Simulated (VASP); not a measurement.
# Ni3Pb2Se2: phonons from a supercell

Aim: the phonon dispersion and thermal properties of Ni3Pb2Se2. The start is a cell from a database of measured crystal structures.

Main program and level: VASP 6.6.1; PBEsol, spin-polarised from a ferromagnetic start; plane waves and PAW (Pb, Se, Ni).

### Step 1. The starting structure

It takes space group R-3m (No. 166, trigonal). The conventional cell has a = 5.617 Å, b = 5.617 Å, c = 14.286 Å, α = 90.00°, β = 90.00°, γ = 120.00°. Pb has 6 Ni at 2.88 Å and 6 Se at 3.33 Å nearest. Nearest to Pb lie 6 Ni at 2.81 Å and 2 Se at 3.13 Å. Se has 3 Ni at 2.30 Å and 4 Pb at 3.13 to 3.33 Å nearest. Ni has 2 Se at 2.30 Å nearest. Farther neighbours and most contacts between anions are not listed.

Coordinates:

```cif
data_structure
_symmetry_space_group_name_H-M 'P 1'
_symmetry_Int_Tables_number 1
_cell_length_a 5.7613
_cell_length_b 5.7613
_cell_length_c 5.7613
_cell_angle_alpha 58.346
_cell_angle_beta 58.346
_cell_angle_gamma 58.346
_cell_volume 130.10
loop_
_atom_site_label
_atom_site_type_symbol
_atom_site_fract_x
_atom_site_fract_y
_atom_site_fract_z
_atom_site_occupancy
Pb1 Pb 0.00000 0.00000 0.00000 1
Pb2 Pb 0.50000 0.50000 0.50000 1
Se3 Se 0.71910 0.71910 0.71910 1
Se4 Se 0.28090 0.28090 0.28090 1
Ni5 Ni 0.00000 0.50000 0.00000 1
Ni6 Ni 0.50000 0.00000 0.00000 1
Ni7 Ni 0.00000 0.00000 0.50000 1
```

### Step 2. Relax the host

The later steps need the crystal at this functional's own lattice; a raised cutoff keeps the stress reliable while the cell changes.

Contents of INCAR:

```
SYSTEM = Ni3Pb2Se2
PREC = Accurate
ENCUT = 360
EDIFF = 1E-06
NELM = 120
ISMEAR = 0
SIGMA = 0.05
LREAL = .FALSE.
ALGO = Normal
GGA = PS
NBANDS = 35
ISPIN = 2
MAGMOM = 0 0 0 0 1 1 1
LMAXMIX = 4
LORBIT = 11
LWAVE = .FALSE.
LCHARG = .FALSE.
KPAR = 4
IBRION = 2
NSW = 40
ISIF = 3
EDIFFG = -0.02
POTIM = 0.4
```

Contents of POSCAR:

```
Ni3Pb2Se2
1.0
    2.8083500000      1.6214016285      4.7620000000
   -2.8083500000      1.6214016285      4.7620000000
    0.0000000000     -3.2428032570      4.7620000000
Pb Se Ni
2 2 3
Direct
    0.0000000000      0.0000000000      0.0000000000
    0.5000000000      0.5000000000      0.5000000000
    0.7191000000      0.7191000000      0.7191000000
    0.2809000000      0.2809000000      0.2809000000
    0.0000000000      0.5000000000      0.0000000000
    0.5000000000      0.0000000000      0.0000000000
    0.0000000000      0.0000000000      0.5000000000
```

Contents of KPOINTS:

```
Automatic mesh
0
Gamma
4 4 4
0 0 0
```

Potentials, in the order of the species: Pb, Se and Ni (PBE family, release 64).

Command:

```
$ mpirun -np 4 vasp_std
```

Output:

```text
[banner, memory and clock lines left out]
running    4 mpi-ranks, on    1 nodes
 distrk:  each k-point on    1 cores,    4 groups
 distr:  one band on    1 cores,    1 groups

 POSCAR found type information on POSCAR PbSeNi
 POSCAR found :  3 types and       7 ions
|                                                                             |
|               ----> ADVICE to this user running VASP <----                  |
|                                                                             |
|     You enforced a specific xc type in the INCAR file but a different       |
|     [... a line on the potential file left out ...]
|     I HOPE YOU KNOW WHAT YOU ARE DOING!                                     |
|                                                                             |

 LDA part: xc-table for (Slater+PW92), standard interpolation
 POSCAR, INCAR and KPOINTS ok, starting setup
 FFT: planning ... GRIDC
 FFT: planning ... GRID_SOFT
 FFT: planning ... GRID
 WAVECAR not read
 entering main loop
       N       E                     dE             d eps       ncg     rms          rms(c)
DAV:   1     0.291272598233E+03    0.29127E+03   -0.16211E+04  1820   0.108E+03
DAV:   2    -0.111074112811E+02   -0.30238E+03   -0.28876E+03  1877   0.281E+02
DAV:   3    -0.373386957246E+02   -0.26231E+02   -0.24996E+02  2179   0.931E+01
DAV:   4    -0.381984373937E+02   -0.85974E+00   -0.85477E+00  2082   0.171E+01
DAV:   5    -0.382146328587E+02   -0.16195E-01   -0.16187E-01  2161   0.242E+00    0.210E+01
DAV:   6    -0.434223869857E+02   -0.52078E+01   -0.45530E+01  2064   0.977E+01    0.257E+01
DAV:   7    -0.360298899408E+02    0.73925E+01   -0.16309E+01  2118   0.751E+01    0.754E+00
DAV:   8    -0.361468892212E+02   -0.11700E+00   -0.33767E+00  2606   0.148E+01    0.460E+00
DAV:   9    -0.360021367093E+02    0.14475E+00   -0.64473E-01  2226   0.964E+00    0.186E+00
DAV:  10    -0.360058659238E+02   -0.37292E-02   -0.22229E-02  2082   0.107E+00    0.163E+00
DAV:  11    -0.360055389658E+02    0.32696E-03   -0.16644E-03  2397   0.309E-01    0.104E+00
DAV:  12    -0.360039209758E+02    0.16180E-02   -0.33549E-03  2632   0.866E-01    0.227E-01
DAV:  13    -0.360040436644E+02   -0.12269E-03   -0.12257E-03  2059   0.185E-01    0.137E-01
DAV:  14    -0.360040617640E+02   -0.18100E-04   -0.35352E-05  2395   0.574E-02    0.102E-01
DAV:  15    -0.360040678425E+02   -0.60785E-05   -0.57184E-05  2568   0.772E-02    0.232E-02
DAV:  16    -0.360040702442E+02   -0.24017E-05   -0.14843E-05  2192   0.245E-02    0.953E-03
DAV:  17    -0.360040703093E+02   -0.65158E-07   -0.33663E-07  1048   0.495E-03
   1 F= -.36004070E+02 E0= -.36001300E+02  d E =-.360041E+02  mag=     0.0001
 curvature:   0.00 expect dE= 0.000E+00 dE for cont linesearch  0.000E+00
 trial: gam= 0.00000 g(F)=  0.918E-02 g(S)=  0.648E-01 ort = 0.000E+00 (trialstep = 0.100E+01)
 search vector abs. value=  0.740E-01
 bond charge predicted
       N       E                     dE             d eps       ncg     rms          rms(c)
DAV:   1    -0.370534711987E+02   -0.10494E+01   -0.95982E+00  2028   0.347E+01    0.102E+01
DAV:   2    -0.398478192149E+02   -0.27943E+01   -0.22220E+01  2198   0.697E+01    0.163E+01
DAV:   3    -0.359947272446E+02    0.38531E+01   -0.81796E+00  2086   0.547E+01    0.189E+00
DAV:   4    -0.360400135876E+02   -0.45286E-01   -0.10072E+00  2306   0.570E+00    0.142E+00
DAV:   5    -0.360257669126E+02    0.14247E-01   -0.58999E-02  2294   0.280E+00    0.564E-01
DAV:   6    -0.360239206805E+02    0.18462E-02   -0.42746E-03  2183   0.396E-01    0.331E-01
DAV:   7    -0.360232379775E+02    0.68270E-03   -0.15189E-03  2456   0.288E-01    0.135E-01
DAV:   8    -0.360232530433E+02   -0.15066E-04   -0.13239E-04  1932   0.830E-02    0.448E-02
DAV:   9    -0.360232488803E+02    0.41630E-05   -0.11964E-05  2146   0.226E-02    0.204E-02
DAV:  10    -0.360232476706E+02    0.12097E-05   -0.69466E-06  2528   0.151E-02    0.973E-03
DAV:  11    -0.360232468379E+02    0.83268E-06   -0.68035E-07  1018   0.841E-03
   2 F= -.36023247E+02 E0= -.36020324E+02  d E =-.191765E-01  mag=    -0.0000
[...]
3 F= -.36029417E+02 E0= -.36026586E+02  d E =-.253464E-01  mag=    -0.0000
[...]
4 F= -.36029406E+02 E0= -.36026578E+02  d E =-.253356E-01  mag=     0.0000
[...]
5 F= -.36030199E+02 E0= -.36027318E+02  d E =-.793535E-03  mag=    -0.0000
 trial-energy change:   -0.000794  1 .order   -0.000776   -0.000923   -0.000628
 step:   2.0367(harm=  2.9240)  dis= 0.00384  next Energy=   -36.030602 (dE=-0.120E-02)
 bond charge predicted
       N       E                     dE             d eps       ncg     rms          rms(c)
DAV:   1    -0.360329069083E+02   -0.27073E-02   -0.57408E-02  2054   0.165E+00    0.393E-01
DAV:   2    -0.360343089713E+02   -0.14021E-02   -0.21220E-02  2075   0.215E+00    0.490E-01
DAV:   3    -0.360310203389E+02    0.32886E-02   -0.92170E-03  2132   0.159E+00    0.125E-01
DAV:   4    -0.360307980171E+02    0.22232E-03   -0.91783E-04  2175   0.198E-01    0.513E-02
DAV:   5    -0.360307776468E+02    0.20370E-04   -0.13475E-04  2146   0.161E-01    0.222E-02
DAV:   6    -0.360307758638E+02    0.17830E-05   -0.35719E-05  2126   0.594E-02    0.657E-03
DAV:   7    -0.360307755829E+02    0.28094E-06   -0.20288E-06  1096   0.131E-02
   6 F= -.36030776E+02 E0= -.36027827E+02  d E =-.136970E-02  mag=    -0.0000
 curvature:  -1.17 expect dE=-0.142E-03 dE for cont linesearch -0.115E-03
 trial: gam=-0.19195 g(F)=  0.541E-08 g(S)=  0.122E-03 ort = 0.311E-03 (trialstep = 0.115E+01)
 search vector abs. value=  0.387E-04
 reached required accuracy - stopping structural energy minimisation
```

Elapsed: 87 s, on 4 MPI ranks of AMD EPYC 9R14 (Zen 4), shared host; peak memory 1.1 GiB; 5.7 min of CPU time.

Lines that name or quote the potential files are left out of all logs, and their timing lines are given in words.

From OUTCAR (step 2):

```text
ion  position               nearest neighbor table
   1  0.000  0.000  0.000-   5 2.88   6 2.88   5 2.88   6 2.88   7 2.88   7 2.88   4 3.33   3 3.33
                             4 3.33   3 3.33   4 3.33   3 3.33   2 4.02   2 4.02   2 4.02   2 4.02
   2  0.500  0.500  0.500-   7 2.81   7 2.81   6 2.81   5 2.81   5 2.81   6 2.81   3 3.13   4 3.13
                             1 4.02   1 4.02   1 4.02   1 4.02   1 4.02   1 4.02
   3  0.719  0.719  0.719-   5 2.30   6 2.30   7 2.30   2 3.13   1 3.33   1 3.33   1 3.33
   4  0.281  0.281  0.281-   5 2.30   6 2.30   7 2.30   2 3.13   1 3.33   1 3.33   1 3.33
   5  0.000  0.500  0.000-   3 2.30   4 2.30   6 2.81   6 2.81   2 2.81   7 2.81   2 2.81   7 2.81
                             1 2.88   1 2.88
   6  0.500  0.000  0.000-   3 2.30   4 2.30   5 2.81   5 2.81   2 2.81   2 2.81   7 2.81   7 2.81
                             1 2.88   1 2.88
   7  0.000  0.000  0.500-   3 2.30   4 2.30   2 2.81   2 2.81   5 2.81   5 2.81   6 2.81   6 2.81
                             1 2.88   1 2.88

  LATTYP: Found a trigonal (rhomboedric) cell.
 ALAT       =     5.7612860512
 COS(alpha) =     0.5247812335

 Subroutine GETGRP returns: Found 12 space group operations
 (whereof 12 operations were pure point group operations)

The static configuration has the point symmetry D_3d.

 Found     13 irreducible k-points:

   k-points           NKPTS =     13   k-points in BZ     NKDIM =     13   number of bands    NBANDS=     35

   dimension x,y,z NGX =    36 NGY =   36 NGZ =   36
   dimension x,y,z NGXF=    72 NGYF=   72 NGZF=   72

   ENCUT  =  360.0 eV  26.46 Ry    5.14 a.u.   8.91  8.91  8.91*2*pi/ulx,y,z

   NELECT =      50.0000    total number of electrons

 k-points in reciprocal lattice and weights: Automatic mesh
   0.00000000  0.00000000  0.00000000       0.016
   0.25000000  0.00000000  0.00000000       0.094
   0.50000000  0.00000000  0.00000000       0.047
   0.25000000  0.25000000  0.00000000       0.094
   0.50000000  0.25000000 -0.00000000       0.188
  -0.25000000  0.25000000  0.00000000       0.094
   0.50000000  0.50000000  0.00000000       0.047
   0.25000000  0.25000000  0.25000000       0.031
   0.50000000  0.25000000  0.25000000       0.094
  -0.25000000  0.25000000  0.25000000       0.094
   0.50000000  0.50000000  0.25000000       0.094
  -0.25000000  0.50000000  0.25000000       0.094
   0.50000000  0.50000000  0.50000000       0.016

 average (electrostatic) potential at core
       1 -40.6299       2 -40.5669       3 -52.0897       4 -52.0897       5 -84.2502
       6 -84.2502       7 -84.2502

 E-fermi :   6.6474

 spin component 1
 k-point     1 :       0.0000    0.0000    0.0000
  band No.  band energies     occupation
    ...
     24       5.9047      1.00000
     25       6.1435      1.00000
     26       6.4181      1.00000
     27       6.4302      1.00000
     28       6.4302      1.00000
     29       9.9613      0.00000
     30       9.9613      0.00000
     31      10.3395      0.00000
     32      10.3395      0.00000
     33      10.4939      0.00000
    ...

 k-point     2 :       0.2500    0.0000    0.0000
  band No.  band energies     occupation
    ...
     21       5.4335      1.00000
     22       5.6269      1.00000
     23       5.6795      1.00000
     24       6.0716      1.00000
     25       6.3543      1.00000
     26       6.7254      0.01362
     27       6.8367      0.00000
     28       7.9019      0.00000
     29       8.8445      0.00000
     30       9.7047      0.00000
    ...

 k-point     3 :       0.5000    0.0000    0.0000
  band No.  band energies     occupation
    ...
     21       5.5342      1.00000
     22       5.5869      1.00000
     23       5.8448      1.00000
     24       6.2099      1.00000
     25       6.5214      0.99982
     26       6.7552      0.00115
     27       8.0874      0.00000
     28       8.4163      0.00000
     29       8.6613      0.00000
     30       9.4878      0.00000
    ...

 k-point     4 :       0.2500    0.2500    0.0000
  band No.  band energies     occupation
    ...
     21       5.5499      1.00000
     22       5.6039      1.00000
     23       5.6148      1.00000
     24       6.1673      1.00000
     25       6.6344      0.64329
     26       7.3335      0.00000
     27       7.4105      0.00000
     28       7.4666      0.00000
     29       8.2130      0.00000
     30       9.9525      0.00000
    ...

 k-point     5 :       0.5000    0.2500   -0.0000
  band No.  band energies     occupation
    ...
     21       5.5659      1.00000
     22       5.6355      1.00000
     23       5.8239      1.00000
     24       6.0447      1.00000
     25       6.3807      1.00000
     26       7.8697      0.00000
     27       8.0351      0.00000
     28       8.4128      0.00000
     29       8.9833      0.00000
     30       9.8691      0.00000
    ...

 k-point     6 :      -0.2500    0.2500    0.0000
  band No.  band energies     occupation
    ...
     21       5.5657      1.00000
     22       5.6281      1.00000
     23       5.7435      1.00000
     24       6.1067      1.00000
     25       6.1824      1.00000
     26       7.1260      0.00000
     27       8.1461      0.00000
     28       8.2818      0.00000
     29       9.3898      0.00000
     30       9.9708      0.00000
    ...

  Total       -0.0734190     -0.0734190      0.1062981      0.0000000      0.0000000      0.0000000
  in kB       -0.9259268     -0.9259268      1.3405829      0.0000000      0.0000000      0.0000000
  external PRESSURE =      -0.1704236 kB  Pullay stress =       0.0000000 kB

  energy-cutoff  :      360.00
  volume of cell :      127.04
      direct lattice vectors                 reciprocal lattice vectors
     2.780949628  1.605582016  4.742042073     0.179794699  0.103804518  0.070293205
    -2.780949628  1.605582016  4.742042073    -0.179794699  0.103804518  0.070293205
     0.000000000 -3.211164033  4.742042073     0.000000000 -0.207609035  0.070293205

 POSITION                                       TOTAL-FORCE (eV/Angst)
 -----------------------------------------------------------------------------------
      0.00000      0.00000      0.00000        -0.000000     -0.000000     -0.000000
      0.00000      0.00000      7.11306        -0.000000     -0.000000     -0.000000
      0.00000      0.00000     10.23487        -0.000000     -0.000000     -0.000265
      0.00000      0.00000      3.99126         0.000000      0.000000      0.000265
     -1.39047      0.80279      2.37102         0.000000     -0.000000     -0.000000
      1.39047      0.80279      2.37102        -0.000000     -0.000000     -0.000000
      0.00000     -1.60558      2.37102         0.000000     -0.000000     -0.000000
 -----------------------------------------------------------------------------------
    total drift:                               -0.000000      0.000000     -0.000000

  FREE ENERGIE OF THE ION-ELECTRON SYSTEM (eV)
  ---------------------------------------------------
  free  energy   TOTEN  =       -36.0307755829 eV

  energy  without entropy=      -36.0248776870  energy(sigma->0) =      -36.02782663

 reached required accuracy - stopping structural energy minimisation

 total charge
# of ion       s       p       d       tot
------------------------------------------
    1        1.731   1.335   0.154   3.219
    2        1.707   1.472   0.166   3.345
    3        1.457   2.347   0.080   3.885
    4        1.457   2.347   0.080   3.885
    5        0.424   0.440   8.481   9.345
    6        0.424   0.440   8.481   9.345
    7        0.424   0.440   8.481   9.345
--------------------------------------------------
tot          7.625   8.820  25.925  42.370

 magnetization (x)
# of ion       s       p       d       tot
------------------------------------------
    1       -0.000  -0.000  -0.000  -0.000
    2        0.000  -0.000  -0.000  -0.000
    3        0.000  -0.000  -0.000   0.000
    4        0.000  -0.000  -0.000   0.000
    5       -0.000  -0.000  -0.000  -0.000
    6       -0.000  -0.000  -0.000  -0.000
    7       -0.000  -0.000  -0.000  -0.000
--------------------------------------------------
tot         -0.000  -0.000  -0.000  -0.000

[... 2 further parts left out ...]
```

The moments of the start collapse, so the state is non-magnetic; other starts or orders were not tried. The k-mesh is coarse for a metal. LASPH is off, so gradient terms of the non-spherical density inside the spheres are left out; for open d or f shells this can shift gaps and moments. The PAW data sets were made with PBE, which is usual practice but a small mismatch for other functionals. The data set Pb keeps the semicore shell frozen, which is cheaper and a little less accurate. The run keeps the 12 symmetry operations of its start, so it cannot find a distortion of lower symmetry.

Relaxation path:

```
step  energy less that of the first step (eV)  largest force (eV/Å)  pressure (GPa)  volume (Å³)
   1                                   0.0000                0.3448           -2.44       130.10
   2                                  -0.0192                0.2674            1.26       125.89
   3                                  -0.0253                0.0571           -0.01       127.25
   4                                  -0.0253                0.0484           -0.08       127.31
   5                                  -0.0261                0.0265           -0.05       127.19
   6                                  -0.0267                0.0003           -0.02       127.04
```

```
conventional cell, symmetrised  before   after  change
                         a (Å)   5.617   5.562  -1.0 %
                         b (Å)   5.617   5.562  -1.0 %
                         c (Å)  14.286  14.226  -0.4 %
              volume (Å³/atom)   18.59   18.15  -2.4 %
```

The relaxed structure:

```xyz
7
Lattice="2.7809 1.6056 4.7420 -2.7809 1.6056 4.7420 0.0000 -3.2112 4.7420" Properties=species:S:1:pos:R:3 pbc="T T T"
Pb    0.0000    0.0000    0.0000
Pb    0.0000    0.0000    7.1131
Se    0.0000    0.0000   10.2349
Se    0.0000    0.0000    3.9913
Ni   -1.3905    0.8028    2.3710
Ni    1.3905    0.8028    2.3710
Ni    0.0000   -1.6056    2.3710
```

This step gave:

* electronic cycles: 56
* electrons: 50
* free energy (TOTEN): -36.03 eV
* energy at zero smearing: -36.03 eV
* Fermi energy: 6.647 eV
* pressure: -0.01704 GPa
* labelled metallic, from the levels on this mesh: yes

The spin moment in the PAW sphere vanishes on all atoms.

The run ended after 6 ionic steps, 0.027 eV below its first step, once forces and stress met EDIFFG = -0.02.

(Continued in part 2 of 4.)

[Lines on the potential files, build, host, timing and source positions are cut from VASP's logs without a mark.]

[Logs are printed without paths, hosts, clocks, repeated set-up lines and the standing remarks that a program may print on its own settings, such as how far it seeks lower states.]

[Hosts, paths, dates, database ids (printed as entryN), source tags and the programs' standing remarks are cut or masked in the printed files.]

[Runs that stopped without an error message from VASP are left out.]
